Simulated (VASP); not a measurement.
A 71-atom supercell of ZnO (wurtzite) holds Li on the Zn site with a neighbouring O vacancy in charge state +1. It is relaxed twice, with the total moment held at 0 and at 2 μB. Computed with PBE GGA, VASP's PBE PAW potentials (set 64) (plane waves; VASP). Settings: PREC = Normal, LREAL = Auto, ISYM = 0, NELECT = 630.0, EDIFF = 1E-5, 400 eV cut-off, 1×1×1 Γ-centred mesh, Gaussian smearing of 0.050 eV, potentials Zn O Li.

The cell is charged, with a uniform compensating background. The supercell is sampled at Γ alone, which is coarse: total energies, pressure and levels can be off, energies of defects by several tenths of an eV.

**Question.** Which spin state lies lower, and by how much?

**Answer.** The state with 0 μB lies lower, by 0.65 eV.

The cell is a supercell with a defect, built from ZnO (wurtzite).
